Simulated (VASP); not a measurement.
OSZICAR of a VASP run on MgF$_{2}$:

File OSZICAR:
```
       N       E                     dE             d eps       ncg     rms          rms(c)
DAV:   1    -0.156289004677E+03   -0.15629E+03   -0.16023E-05  1656   0.266E-02    0.417E-03
DAV:   2    -0.156289004349E+03    0.32863E-06   -0.36026E-06  1560   0.793E-03    0.247E-03
DAV:   3    -0.156289004049E+03    0.30002E-06   -0.76012E-07  1088   0.547E-03    0.835E-04
DAV:   4    -0.156289003905E+03    0.14337E-06   -0.23962E-07  1072   0.288E-03
   1 F= -.15628900E+03 E0= -.15628900E+03  d E =-.302580E-11
```

### Question
Which electronic solver shows in the log?

### Answer
It is blocked Davidson (ALGO = Normal, or the opening steps of other solvers). The INCAR had ALGO = Normal.

### Question
Can the final energy be trusted as converged?

### Answer
The calculation finished and met its thresholds. It stopped with EDIFF = 1E-6, NELM = 100 (PBE GGA, plane waves, VASP's PBE PAW potentials (set 64)). It was a static run at fixed atomic positions, so this says nothing on whether the geometry is relaxed.

The cell is a thin slab with vacuum, built from MgF2 (rutile): (110) face.
